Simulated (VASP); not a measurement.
Data:

```xyz
2
Lattice="0.0000 2.7360 2.7360 2.7360 0.0000 2.7360 2.7360 2.7360 0.0000" Properties=species:S:1:pos:R:3 pbc="T T T"
Al     0.0000     0.0000     0.0000
P      1.3680     1.3680     1.3680
```

Method: r2SCAN meta-GGA, VASP's PBE PAW potentials (set 64) (plane waves; VASP). Settings: 400 eV cut-off, 11×11×11 Γ-centred mesh, Gaussian smearing of 0.010 eV, potentials Al P.

Question: Give the direction-averaged independent-particle dielectric function (no local fields, no excitons; a broadening of 0.1 eV leaves a tail below the gap, and fine structure carries the noise of the k-mesh).

Answer: 
| ħω (eV) | ε₁ | ε₂ |
|---|---|---|
| 0.00 | 7.65 | 0.00 |
| 0.30 | 7.67 | 0.01 |
| 0.60 | 7.73 | 0.03 |
| 0.90 | 7.84 | 0.04 |
| 1.20 | 8.00 | 0.06 |
| 1.50 | 8.21 | 0.08 |
| 1.90 | 8.60 | 0.12 |
| 2.20 | 9.00 | 0.15 |
| 2.50 | 9.53 | 0.20 |
| 2.80 | 10.23 | 0.27 |
| 3.10 | 11.20 | 0.39 |
| 3.50 | 13.25 | 0.71 |
| 3.80 | 16.12 | 1.49 |
| 4.10 | 19.89 | 6.17 |
| 4.40 | 20.33 | 11.37 |
| 4.70 | 16.36 | 23.25 |
| 5.10 | 2.13 | 19.74 |
| 5.40 | -0.78 | 20.29 |
| 5.70 | -2.97 | 16.12 |
| 6.00 | -1.14 | 17.99 |
| 6.30 | -9.00 | 9.52 |
| 6.70 | -4.33 | 7.76 |
| 7.00 | -6.76 | 6.32 |
| 7.30 | -4.06 | 5.06 |
| 7.60 | -3.95 | 4.60 |
| 7.90 | -3.52 | 4.88 |
| 8.30 | -3.73 | 4.27 |
| 8.60 | -4.32 | 2.70 |
| 8.90 | -3.21 | 2.44 |
| 9.20 | -2.96 | 1.73 |
| 9.50 | -2.49 | 2.39 |
| 9.90 | -2.67 | 1.97 |
ε₂ peaks at 4.9 eV (height 26.7), 6.1 eV (height 18.1); ε₁(0) averages 7.65, so the electronic refractive index below the gap tends to √7.65 = 2.77.

The compound is AlP in the zinc blende structure. It was relaxed first.
